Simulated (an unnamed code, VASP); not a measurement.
# Cross-check of TiZn (Ti-Zn-Zn-Ti stack, (111) layers) between VASP and the unnamed code, part 2 of 3

Wanted: the spread between two codes on one cell, functional and k mesh. The cell is taken from a series of runs on this material, whose earlier steps may have relaxed, scaled, displaced or heated it; both programs get it as it stands.

VASP 6.6.1 and the unnamed code.

So far: The starting structure; the unnamed code: zone-centre phonons, PBEsol.

## (3) VASP: zone-centre phonons, PBEsol

Level of this step: PBEsol; plane waves and PAW (Ti_sv, Zn) (VASP).

The same cell, functional, mesh and smearing now go to VASP, with its own data sets.

Lines of VASP's logs that name or quote its potential files are left out.

INCAR

```
SYSTEM = TiZn
PREC = Accurate
ENCUT = 500
EDIFF = 1E-08
NELM = 120
ISMEAR = 1
SIGMA = 0.2
LREAL = .FALSE.
ALGO = Normal
GGA = PS
NBANDS = 30
LASPH = .TRUE.
LORBIT = 11
LWAVE = .FALSE.
LCHARG = .FALSE.
ISIF = 2
IBRION = 8
GGA_COMPAT = .FALSE.
NELMDL = -8
KPAR = 2
```

POSCAR

```
TiZn
1.0
    2.6910540152      0.0000000000      0.0000000000
   -1.3455270076      2.3305211401      0.0000000000
    0.0000000000      0.0000000000     37.3993599287
Ti Zn
2 2
Direct
    0.0000000000      0.0000000000      0.1459521761
    0.0000000000      0.0000000000      0.3299832419
    0.3333333333      0.6666666667      0.2080364896
    0.6666666667      0.3333333333      0.2678989284
```

KPOINTS

```
Automatic mesh
0
Gamma
8 8 1
0 0 0
```

PAW data sets: Ti_sv and Zn (PBE family, release 64).

Launch:

```console
mpirun -np 2 vasp_std
```

The program printed:

```text
[banner, memory and clock lines left out]
running    2 mpi-ranks, on    1 nodes
 distrk:  each k-point on    1 cores,    2 groups
 distr:  one band on    1 cores,    1 groups

 POSCAR found type information on POSCAR TiZn
 POSCAR found :  2 types and       4 ions
|                                                                             |
|               ----> ADVICE to this user running VASP <----                  |
|                                                                             |
|     You enforced a specific xc type in the INCAR file but a different       |
|     [... a line on the potential file left out ...]
|     I HOPE YOU KNOW WHAT YOU ARE DOING!                                     |
|                                                                             |

 LDA part: xc-table for (Slater+PW92), standard interpolation
 POSCAR, INCAR and KPOINTS ok, starting setup
 FFT: planning ... GRIDC
 FFT: planning ... GRID_SOFT
 FFT: planning ... GRID
 WAVECAR not read
 entering main loop
       N       E                     dE             d eps       ncg     rms          rms(c)
DAV:   1     0.411580465566E+03    0.41158E+03   -0.24083E+04   664   0.152E+03
DAV:   2     0.284627421299E+02   -0.38312E+03   -0.37464E+03   638   0.419E+02
DAV:   3    -0.140492853233E+02   -0.42512E+02   -0.40891E+02   972   0.140E+02
DAV:   4    -0.198094770021E+02   -0.57602E+01   -0.56585E+01   974   0.339E+01
DAV:   5    -0.202316705229E+02   -0.42219E+00   -0.42207E+00   778   0.791E+00
DAV:   6    -0.202467060152E+02   -0.15035E-01   -0.15035E-01   924   0.166E+00
DAV:   7    -0.202471100479E+02   -0.40403E-03   -0.40403E-03   782   0.227E-01
DAV:   8    -0.202471224920E+02   -0.12444E-04   -0.12444E-04   934   0.440E-02    0.129E+01
DAV:   9    -0.180884278646E+02    0.21587E+01   -0.75816E+00   742   0.391E+01    0.611E+00
DAV:  10    -0.180226067420E+02    0.65821E-01   -0.23982E+00   832   0.154E+01    0.234E+00
DAV:  11    -0.180012557569E+02    0.21351E-01   -0.96972E-01   782   0.940E+00    0.196E+00
DAV:  12    -0.179400077408E+02    0.61248E-01   -0.27571E-01   770   0.439E+00    0.490E-01
DAV:  13    -0.179415194211E+02   -0.15117E-02   -0.21655E-02   764   0.106E+00    0.164E-01
DAV:  14    -0.179411524671E+02    0.36695E-03   -0.29680E-03   814   0.334E-01    0.553E-02
[...]
DAV:  25    -0.179422651590E+02   -0.68873E-05   -0.45582E-07   470   0.125E-03    0.365E-04
DAV:  26    -0.179422676336E+02   -0.24747E-05   -0.10928E-07   464   0.830E-04    0.170E-04
DAV:  27    -0.179422686310E+02   -0.99738E-06   -0.19976E-08   458   0.478E-04    0.132E-04
DAV:  28    -0.179422695622E+02   -0.93122E-06   -0.29632E-08   418   0.393E-04    0.129E-04
DAV:  29    -0.179422697376E+02   -0.17539E-06   -0.18340E-09   410   0.257E-04    0.438E-05
DAV:  30    -0.179422698225E+02   -0.84860E-07   -0.62792E-10   370   0.122E-04    0.217E-05
DAV:  31    -0.179422698422E+02   -0.19694E-07   -0.81743E-12   324   0.818E-05    0.157E-05
DAV:  32    -0.179422698452E+02   -0.30395E-08    0.13362E-10   318   0.312E-05
   1 F= -.17942270E+02 E0= -.17936415E+02  d E =-.175649E-01
 Linear response reoptimize wavefunctions to high precision
DAV:   1    -0.179422698489E+02   -0.37026E-08    0.15913E-10   324   0.213E-05
DAV:   2    -0.179422698489E+02    0.50932E-10    0.15548E-10   318   0.106E-05
 Linear response DOF=           4
 Linear response progress:
  Degree of freedom:   1/  4
       N       E                     dE             d eps       ncg     rms          rms(c)
RMM:   1    -0.431026405397E+00   -0.43103E+00    0.46054E+01  2044   0.908E+01
RMM:   2    -0.398592017761E+00    0.32434E-01   -0.34920E-01  3778   0.306E+00    0.279E-01
RMM:   3    -0.396814214448E+00    0.17778E-02   -0.25048E-02  4052   0.772E-01    0.135E-01
RMM:   4    -0.396974155547E+00   -0.15994E-03   -0.10973E-02  5021   0.344E-01    0.440E-02
RMM:   5    -0.397599522874E+00   -0.62537E-03   -0.19206E-03  5191   0.127E-01    0.631E-02
RMM:   6    -0.398187668041E+00   -0.58815E-03   -0.59338E-04  5216   0.620E-02    0.125E-02
RMM:   7    -0.398921481367E+00   -0.73381E-03   -0.16893E-04  5132   0.353E-02    0.355E-03
RMM:   8    -0.399044320837E+00   -0.12284E-03   -0.64544E-05  5185   0.196E-02    0.198E-03
RMM:   9    -0.399047915649E+00   -0.35948E-05   -0.28147E-05  5249   0.118E-02    0.126E-03
RMM:  10    -0.399062577910E+00   -0.14662E-04   -0.14309E-05  5155   0.702E-03    0.545E-04
RMM:  11    -0.399084365358E+00   -0.21787E-04   -0.10035E-05  5202   0.475E-03    0.314E-04
RMM:  12    -0.399083219977E+00    0.11454E-05   -0.73740E-06  5279   0.323E-03    0.133E-04
RMM:  13    -0.399083438057E+00   -0.21808E-06   -0.58701E-06  5509   0.233E-03    0.189E-04
RMM:  14    -0.399079272696E+00    0.41654E-05   -0.42659E-06  5287   0.177E-03    0.292E-04
RMM:  15    -0.399079488389E+00   -0.21569E-06   -0.30333E-06  5404   0.137E-03    0.323E-04
RMM:  16    -0.399082178109E+00   -0.26897E-05   -0.21361E-06  4663   0.112E-03    0.379E-04
RMM:  17    -0.399081531109E+00    0.64700E-06   -0.16652E-06  4510   0.946E-04    0.518E-04
RMM:  18    -0.399080720058E+00    0.81105E-06   -0.11475E-06  5225   0.744E-04    0.544E-04
RMM:  19    -0.399080460374E+00    0.25968E-06   -0.84082E-07  5374   0.612E-04    0.566E-04
RMM:  20    -0.399080361417E+00    0.98957E-07   -0.64447E-07  5483   0.514E-04    0.582E-04
[...]
RMM:   3    -0.972461145149E+00   -0.16336E-02   -0.35142E-02  1134   0.875E-01    0.222E-01
RMM:   4    -0.100173603456E+01   -0.29275E-01   -0.13110E-02  1230   0.451E-01    0.178E+00
RMM:   5    -0.975198408549E+00    0.26538E-01   -0.31476E-03  1135   0.297E-01    0.905E-02
RMM:   6    -0.975536995443E+00   -0.33859E-03   -0.10217E-03  1173   0.142E-01    0.191E-02
RMM:   7    -0.976260958124E+00   -0.72396E-03   -0.23822E-04  1357   0.581E-02    0.466E-02
RMM:   8    -0.976690917768E+00   -0.42996E-03   -0.74127E-05  1337   0.346E-02    0.270E-02
RMM:   9    -0.977122888672E+00   -0.43197E-03   -0.28792E-05  1349   0.216E-02    0.282E-03
RMM:  10    -0.977063542185E+00    0.59346E-04   -0.13349E-05  1395   0.116E-02    0.254E-03
RMM:  11    -0.977063062898E+00    0.47929E-06   -0.66013E-06  1506   0.669E-03    0.915E-04
RMM:  12    -0.977071548759E+00   -0.84859E-05   -0.42929E-06  1508   0.401E-03    0.112E-03
RMM:  13    -0.977078467642E+00   -0.69189E-05   -0.23024E-06  1458   0.274E-03    0.212E-04
RMM:  14    -0.977065779941E+00    0.12688E-04   -0.19184E-06  1475   0.174E-03    0.199E-04
[...]
RMM:  19    -0.977064369498E+00    0.18413E-07   -0.26165E-07  1463   0.310E-04    0.178E-05
RMM:  20    -0.977063950608E+00    0.41889E-06   -0.12296E-07  1482   0.231E-04    0.182E-05
RMM:  21    -0.977064035214E+00   -0.84606E-07    0.10038E-09  1493   0.175E-04    0.112E-05
RMM:  22    -0.977064100947E+00   -0.65733E-07   -0.15357E-08  1500   0.132E-04    0.532E-06
RMM:  23    -0.977064187673E+00   -0.86726E-07   -0.80368E-08  1480   0.107E-04    0.543E-06
RMM:  24    -0.977064215552E+00   -0.27879E-07    0.15838E-08  1479   0.800E-05    0.263E-06
RMM:  25    -0.977064187978E+00    0.27574E-07   -0.84720E-09  1459   0.643E-05    0.158E-06
RMM:  26    -0.977064185783E+00    0.21950E-08    0.22198E-08  1448   0.520E-05    0.238E-06
 first order change of Fermi-energy  -0.12944E+00
 force on displaced ion       1 direction 3 :  -0.000   0.000  -3.902
 Linear response progress:
  Degree of freedom:   3/  4
       N       E                     dE             d eps       ncg     rms          rms(c)
RMM:   1    -0.201028312362E+00   -0.20103E+00    0.76933E-03  3330   0.159E+00
RMM:   2    -0.200524302818E+00    0.50401E-03   -0.38139E-03  3435   0.384E-01    0.443E-02
RMM:   3    -0.200236042646E+00    0.28826E-03   -0.40115E-04  4103   0.935E-02    0.277E-02
RMM:   4    -0.200131498108E+00    0.10454E-03   -0.16810E-04  4168   0.566E-02    0.158E-01
RMM:   5    -0.199887430091E+00    0.24407E-03   -0.44846E-05  4361   0.301E-02    0.498E-03
RMM:   6    -0.199925544676E+00   -0.38115E-04   -0.16186E-05  4774   0.140E-02    0.245E-03
RMM:   7    -0.199934113985E+00   -0.85693E-05   -0.67121E-06  4928   0.740E-03    0.287E-03
RMM:   8    -0.199935748726E+00   -0.16347E-05   -0.18548E-06  5012   0.431E-03    0.547E-04
RMM:   9    -0.199935530877E+00    0.21785E-06    0.36852E-07  5193   0.248E-03    0.348E-04
RMM:  10    -0.199935127866E+00    0.40301E-06    0.68315E-07  5285   0.154E-03    0.117E-04
RMM:  11    -0.199934778563E+00    0.34930E-06    0.91577E-07  5074   0.993E-04    0.693E-05
RMM:  12    -0.199934751559E+00    0.27005E-07    0.76220E-07  5155   0.663E-04    0.370E-05
RMM:  13    -0.199934709230E+00    0.42329E-07    0.64519E-07  5305   0.451E-04    0.210E-05
RMM:  14    -0.199934727485E+00   -0.18255E-07    0.64571E-07  5328   0.314E-04    0.837E-06
RMM:  15    -0.199934743839E+00   -0.16355E-07    0.39476E-07  5366   0.222E-04    0.706E-06
RMM:  16    -0.199934745782E+00   -0.19424E-08    0.38366E-07  5377   0.161E-04    0.676E-06
RMM:  17    -0.199934733864E+00    0.11918E-07    0.22534E-07  5186   0.121E-04    0.497E-06
RMM:  18    -0.199934731616E+00    0.22480E-08    0.18151E-07  5103   0.887E-05    0.342E-06
RMM:  19    -0.199934724506E+00    0.71096E-08    0.12213E-07  5041   0.680E-05    0.210E-06
RMM:  20    -0.199934721702E+00    0.28040E-08    0.91839E-08  4925   0.512E-05    0.198E-06
 first order change of Fermi-energy   0.17446E-04
 force on displaced ion       3 direction 1 :  -1.470   0.001  -0.000
 Linear response progress:
  Degree of freedom:   4/  4
       N       E                     dE             d eps       ncg     rms          rms(c)
RMM:   1    -0.236991937913E+00   -0.23699E+00    0.12236E-02  1090   0.202E+00
RMM:   2    -0.236220884442E+00    0.77105E-03   -0.46560E-03  1099   0.387E-01    0.111E-01
RMM:   3    -0.267071789869E+00   -0.30851E-01   -0.34292E-03  1150   0.265E-01    0.188E+00
RMM:   4    -0.236274783962E+00    0.30797E-01   -0.15461E-03  1132   0.213E-01    0.729E-02
RMM:   5    -0.236127890397E+00    0.14689E-03   -0.34948E-04  1157   0.980E-02    0.360E-02
RMM:   6    -0.236106764760E+00    0.21126E-04   -0.13490E-04  1285   0.525E-02    0.259E-02
RMM:   7    -0.236100450868E+00    0.63139E-05   -0.45475E-05  1336   0.271E-02    0.317E-02
RMM:   8    -0.236087519565E+00    0.12931E-04   -0.14616E-05  1384   0.147E-02    0.971E-03
RMM:   9    -0.236083585520E+00    0.39340E-05   -0.62506E-06  1457   0.794E-03    0.380E-03
RMM:  10    -0.236081423756E+00    0.21618E-05   -0.18669E-06  1419   0.468E-03    0.232E-03
RMM:  11    -0.236080831656E+00    0.59210E-06   -0.54620E-07  1446   0.283E-03    0.949E-04
RMM:  12    -0.236080191560E+00    0.64010E-06    0.58691E-07  1469   0.181E-03    0.398E-04
RMM:  13    -0.236080533617E+00   -0.34206E-06    0.10759E-06  1442   0.112E-03    0.182E-04
RMM:  14    -0.236080316630E+00    0.21699E-06    0.98763E-07  1439   0.815E-04    0.274E-05
RMM:  15    -0.236080474338E+00   -0.15771E-06    0.92623E-07  1436   0.513E-04    0.873E-05
RMM:  16    -0.236080468826E+00    0.55120E-08    0.73422E-07  1423   0.386E-04    0.104E-05
RMM:  17    -0.236080483100E+00   -0.14274E-07    0.48213E-07  1436   0.255E-04    0.125E-05
RMM:  18    -0.236080475196E+00    0.79042E-08    0.48840E-07  1470   0.188E-04    0.335E-06
RMM:  19    -0.236080458708E+00    0.16488E-07    0.32672E-07  1449   0.139E-04    0.723E-06
RMM:  20    -0.236080460454E+00   -0.17457E-08    0.19934E-07  1439   0.100E-04    0.402E-06
RMM:  21    -0.236080457235E+00    0.32191E-08    0.19889E-07  1403   0.773E-05    0.271E-06
RMM:  22    -0.236080452752E+00    0.44831E-08    0.11844E-07  1432   0.591E-05    0.244E-06
RMM:  23    -0.236080449522E+00    0.32304E-08    0.98154E-08  1416   0.461E-05    0.368E-06
 first order change of Fermi-energy   0.61879E-01
 force on displaced ion       3 direction 3 :   0.000  -0.000  -5.680
 Linear response finished
```

Hardware: 2 MPI ranks of AMD EPYC 9R45 (Zen 5), shared host.

[end of part 2 of 3]

[Lines on the potential files, build, host, timing and source positions are cut from VASP's logs without a mark.]

[Logs are printed without paths, hosts, clocks, repeated set-up lines and the standing remarks that a program may print on its own settings, such as how far it seeks lower states.]

[Hosts, paths, dates, database ids (printed as entryN), source tags and the programs' standing remarks are cut or masked in the printed files.]

[VASP runs that did not converge can be left out without a line of their own.]
